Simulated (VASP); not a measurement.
Given:

```
Li
1.0
   -1.64553     1.64553     1.71410
    1.64553    -1.64553     1.71410
    1.64553     1.64553    -1.71410
Li
1
Direct
  0.00000   0.00000   0.00000
```

Method: PBE GGA, VASP's PBE PAW potentials (set 64) (plane waves; VASP). Run with 600 eV cut-off, 14×14×14 Γ-centred mesh, first-order Methfessel-Paxton smearing of 0.10 eV, potentials Li_sv.

Question: Give the stress tensor in GPa (positive for a compressed cell).

Answer: 
```
1.19  0.00  0.00
0.00  1.19  0.00
0.00  0.00  1.49
```
The pressure is its mean diagonal, 1.29 GPa.

The compound is Li in the bcc structure. This cell was strained or had an atom moved on purpose.
